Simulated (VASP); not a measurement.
Calculation: PBE GGA, VASP's PBE PAW potentials (set 64) (plane waves; VASP).

A VASP calculation is set up with these files.

### KPOINTS
```
Automatic mesh
0
Gamma
4 5 1
0 0 0
```

**INCAR**
```
# general
SYSTEM  = ZnS(110) slab
PREC    = Normal
ENCUT   = 400   # plane-wave cut-off (eV)
LREAL   = .False.   # projection in real space or not
LASPH   = .True.   # aspherical one-centre terms

# electronic loop
EDIFF   = 1E-6
NELM    = 100   # most electronic steps
NELMIN  = 4
ALGO    = Normal
LMAXMIX = 4   # l cut-off of mixed one-centre charges

# smearing
ISMEAR  = 0   # Gaussian
SIGMA   = 0.05   # width (eV)

# functional
GGA     = PE   # PBE

# output
LWAVE   = .False.
LCHARG  = .False.
LORBIT  = 11   # lm-projected
LVHAR   = .True.

# other
LDIPOL  = .True.
IDIPOL  = 3
DIPOL   = 0.5 0.5 0.5
```

File POSCAR:
```
ZnS(110) slab
1
    5.4463108598     0.0000000000     0.0000000000
    0.0000000000     3.8511236573     0.0000000000
    0.0000000000     0.0000000000    30.5051706829
Zn S
8 8
Direct
  0.9426317638   0.0000000000   0.7070685548
  0.5126370676   0.5000000000   0.6618610269
  0.0092698989   0.0000000000   0.5935192015
  0.5104720575   0.5000000000   0.5327382654
  0.0104720575   0.0000000000   0.4672617346
  0.5092698989   0.5000000000   0.4064807985
  0.0126370676   0.0000000000   0.3381389731
  0.4426317638   0.5000000000   0.2929314452
  0.2614205383   0.0000000000   0.6573400561
  0.7466616709   0.5000000000   0.7260198324
  0.2597947188   0.0000000000   0.5308995899
  0.7571122841   0.5000000000   0.5959926010
  0.2571122841   0.0000000000   0.4040073990
  0.7597947188   0.5000000000   0.4691004101
  0.2466616709   0.0000000000   0.2739801676
  0.7614205383   0.5000000000   0.3426599439
```

POTCAR, in this order: Zn S (PBE.64 set). Program: vasp_std. Read from the step before: WAVECAR.

Output of the run:

File OSZICAR:
```
       N       E                     dE             d eps       ncg     rms          rms(c)
DAV:   1    -0.537124384121E+02   -0.53712E+02   -0.11082E-04  2056   0.772E-02    0.168E-02
DAV:   2    -0.537124320300E+02    0.63821E-05   -0.52788E-05  1858   0.845E-02    0.137E-02
DAV:   3    -0.537124313609E+02    0.66904E-06   -0.92665E-06  1872   0.291E-02    0.126E-02
DAV:   4    -0.537124313147E+02    0.46210E-07   -0.29088E-06  1234   0.645E-03
   1 F= -.53712431E+02 E0= -.53712431E+02  d E =-.183677E-15
```

**OUTCAR**
```
------------------------ aborting loop because EDIFF is reached ----------------------------------------
  FORCE on cell =-STRESS in cart. coord.  units (eV):
  Direction    XX          YY          ZZ          XY          YZ          ZX
  --------------------------------------------------------------------------------------
  Total       -0.9775218     -1.3931977     -0.9997530      0.0000000      0.0000000      0.0000000
  in kB       -2.4477872     -3.4886707     -2.5034559      0.0000000      0.0000000      0.0000000
  external PRESSURE =      -2.8133046 kB  Pullay stress =       0.0000000 kB
  volume of cell :      639.83
      direct lattice vectors                 reciprocal lattice vectors
     5.446310860  0.000000000  0.000000000     0.183610526  0.000000000  0.000000000
     0.000000000  3.851123657  0.000000000     0.000000000  0.259664474  0.000000000
     0.000000000  0.000000000 30.505170683     0.000000000  0.000000000  0.032781328
  FREE ENERGIE OF THE ION-ELECTRON SYSTEM (eV)
  ---------------------------------------------------
  free  energy   TOTEN  =       -53.7124313147 eV

  energy  without entropy=      -53.7124313147  energy(sigma->0) =      -53.71243131

 total charge

# of ion       s       p       d       tot
------------------------------------------
    1        0.560   0.428   9.786  10.774
    2        0.512   0.450   9.795  10.758
    3        0.512   0.452   9.795  10.759
    4        0.513   0.454   9.796  10.763
    5        0.513   0.454   9.796  10.763
    6        0.512   0.452   9.795  10.759
    7        0.512   0.450   9.795  10.758
    8        0.560   0.428   9.786  10.774
    9        1.317   2.422   0.000   3.740
   10        1.332   2.384   0.000   3.716
   11        1.316   2.423   0.000   3.739
   12        1.317   2.417   0.000   3.734
   13        1.317   2.417   0.000   3.734
   14        1.316   2.423   0.000   3.739
   15        1.332   2.384   0.000   3.716
   16        1.317   2.422   0.000   3.740
--------------------------------------------------
tot         14.758  22.863  78.344 115.965
```
(Selected blocks of OUTCAR.)

The run did not end as a converged relaxation.

The cell is a thin slab with vacuum, built from ZnS (zinc blende): (110) face.
